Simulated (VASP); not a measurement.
These are RPBE GGA, VASP's PBE PAW potentials (set 64) (plane waves; VASP) values and carry that method's errors.

VASP input:

**KPOINTS**
```
k-points along high-symmetry lines
10
Line-mode
Reciprocal
  0.000000   0.000000   0.000000 ! GAMMA
  0.500000  -0.000000   0.000000 ! M

  0.500000  -0.000000   0.000000 ! M
  0.333333   0.333333   0.000000 ! K

  0.333333   0.333333   0.000000 ! K
  0.000000   0.000000   0.000000 ! GAMMA

  0.000000   0.000000   0.000000 ! GAMMA
  0.000000   0.000000   0.500000 ! A

  0.000000   0.000000   0.500000 ! A
  0.500000  -0.000000   0.500000 ! L

  0.500000  -0.000000   0.500000 ! L
  0.333333   0.333333   0.500000 ! H

  0.333333   0.333333   0.500000 ! H
  0.000000   0.000000   0.500000 ! A

  0.500000  -0.000000   0.500000 ! L
  0.500000  -0.000000   0.000000 ! M

  0.333333   0.333333   0.500000 ! H
  0.333333   0.333333   0.000000 ! K
```

INCAR:
```
ALGO=Normal
EDIFF=1E-7
ENCUT=520
GGA=RP
ICHARG=11
ISMEAR=0
LASPH=.True.
LCHARG=.False.
LMAXMIX=4
LORBIT=11
LREAL=.False.
LWAVE=.False.
NELM=100
PREC=Accurate
SIGMA=0.05
SYSTEM=TiS2
```

File POSCAR:
```
TiS2
1
    1.7279826150    -2.9929540689     0.0000000000
    1.7279826150     2.9929540689     0.0000000000
    0.0000000000     0.0000000000     7.4841118630
Ti S
1 2
Direct
  0.0000000000   0.0000000000   0.0000000000
  0.3333330000   0.6666670000   0.1895939191
  0.6666670000   0.3333330000   0.8104060809
```

POTCAR, in this order: Ti_sv S (PBE.64 set). Program: vasp_std. Read from the step before: CHGCAR.

Output

File OUTCAR:
```
 ion  position               nearest neighbor table
   1  0.000  0.000  0.000-   2 2.45   3 2.45   3 2.45   2 2.45   3 2.45   2 2.45
   2  0.333  0.667  0.190-   1 2.45   1 2.45   1 2.45
   3  0.667  0.333  0.810-   1 2.45   1 2.45   1 2.45
  LATTYP: Found a hexagonal cell.
 ALAT       =     3.4559655635
 C/A-ratio  =     2.1655632053
 Subroutine PRICEL returns:
 Original cell was already a primitive cell.
 Subroutine GETGRP returns: Found 12 space group operations
The static configuration has the point symmetry D_3d.
The dynamic configuration has the point symmetry D_3d.
 Subroutine INISYM returns: Found 12 space group operations
   k-points           NKPTS =     90   k-points in BZ     NKDIM =     90   number of bands    NBANDS=     16
   number of dos      NEDOS =    301   number of ions     NIONS =      3
   total plane-waves  NPLWV =  43904
   dimension x,y,z NGX =    28 NGY =   28 NGZ =   56
   dimension x,y,z NGXF=    56 NGYF=   56 NGZF=  112
   ions per type =               1   2
   PREC   = accura    normal or accurate (medium, high low for compatibility)
   ISTART =      0    job   : 0-new  1-cont  2-samecut
   ICHARG =     11    charge: 1-file 2-atom 10-const
   ISPIN  =      1    spin polarized calculation?
   LNONCOLLINEAR =      F non collinear calculations
   LSORBIT =      F    spin-orbit coupling
   INIWAV =      1    electr: 0-lowe 1-rand  2-diag
   ENCUT  =  520.0 eV  38.22 Ry    6.18 a.u.   6.43  6.43 13.92*2*pi/ulx,y,z
   NELM   =    100;   NELMIN=  2; NELMDL= -5     # of ELM steps
   EDIFF  = 0.1E-06   stopping-criterion for ELM
   LREAL  =      F    real-space projection
   NLSPLINE    = F    spline interpolate recip. space projectors
   LMAXMIX     =    4 max onsite mixed and CHGCAR
   VOSKOWN=      0    Vosko Wilk Nusair interpolation
   EDIFFG = 0.1E-05   stopping-criterion for IOM
   NSW    =      0    number of steps for IOM
   NBLOCK =      1;   KBLOCK =      1    inner block; outer block
   IBRION =     -1    ionic relax: 0-MD 1-quasi-New 2-CG
   NFREE  =      0    steps in history (QN), initial steepest desc. (CG)
   ISIF   =      2    stress and relaxation
   ISYM   =      2    0-nonsym 1-usesym 2-fastsym
...
```

File OSZICAR:
```
       N       E                     dE             d eps       ncg     rms          rms(c)
DAV:   1     0.195607803968E+03    0.19561E+03   -0.11894E+04  2904   0.143E+03
DAV:   2    -0.446537147956E+00   -0.19605E+03   -0.19440E+03  3520   0.358E+02
DAV:   3    -0.176798913637E+02   -0.17233E+02   -0.16955E+02  4744   0.101E+02
DAV:   4    -0.182446463826E+02   -0.56476E+00   -0.55436E+00  3680   0.178E+01
DAV:   5    -0.182728855318E+02   -0.28239E-01   -0.28224E-01  4552   0.308E+00
DAV:   6    -0.182731950460E+02   -0.30951E-03   -0.30951E-03  3760   0.327E-01
DAV:   7    -0.182732022488E+02   -0.72028E-05   -0.72030E-05  4608   0.458E-02
DAV:   8    -0.182732023453E+02   -0.96511E-07   -0.96236E-07  3920   0.500E-03
   1 F= -.18273202E+02 E0= -.18272799E+02  d E =-.805879E-03
```

**OUTCAR**
```
 val. band max:        2.5600648640   @ k =   0.0000   0.0000   0.0000

 cond. band min:       2.7116068692   @ k =   0.5000   0.0000   0.5000



 k-point     1 :       0.0000    0.0000    0.0000
  band No.  band energies     occupation
      1     -55.3607      2.00000
      2     -31.5038      2.00000
      3     -31.4542      2.00000
      4     -31.4541      2.00000
      5     -10.7711      2.00000
      6      -9.5768      2.00000
      7      -1.8826      2.00000
      8      -0.1445      2.00000
      9      -0.1445      2.00000
     10       1.4939      2.00000
     11       2.5601      1.98414
     12       2.5601      1.98413
     13       3.0398      0.00000
     14       3.0398      0.00000
     15       3.6294      0.00000
     16       6.0854      0.00000

 k-point     2 :       0.0556    0.0000    0.0000
  band No.  band energies     occupation
      1     -55.3604      2.00000
      2     -31.5032      2.00000
      3     -31.4574      2.00000
      4     -31.4549      2.00000
      5     -10.7374      2.00000
      6      -9.5666      2.00000
      7      -1.8434      2.00000
      8      -0.2457      2.00000
      9      -0.1319      2.00000
     10       1.5738      2.00000
     11       2.2132      2.00000
     12       2.3575      2.00000
     13       3.1596      0.00000
     14       3.2360      0.00000
     15       3.6952      0.00000
     16       6.0085      0.00000

 k-point     3 :       0.1111    0.0000    0.0000
  band No.  band energies     occupation
      1     -55.3596      2.00000
      2     -31.5014      2.00000
      3     -31.4668      2.00000
      4     -31.4571      2.00000
      5     -10.6383      2.00000
      6      -9.5370      2.00000
      7      -1.7283      2.00000
      8      -0.4835      2.00000
      9      -0.0975      2.00000
     10       1.5724      2.00000
     11       1.7319      2.00000
     12       2.0370      2.00000
     13       3.2044      0.00000
     14       3.5334      0.00000
...
```

The density is held fixed in this step, so its total energy and stress have no physical meaning. Without a dispersion term in the relaxation, distances and binding between the weakly bound layers, chains or molecules are unreliable, and so is what depends on them.

The compound is TiS2 in the 1T layered structure. It was relaxed first, which changed the volume by +35 %.
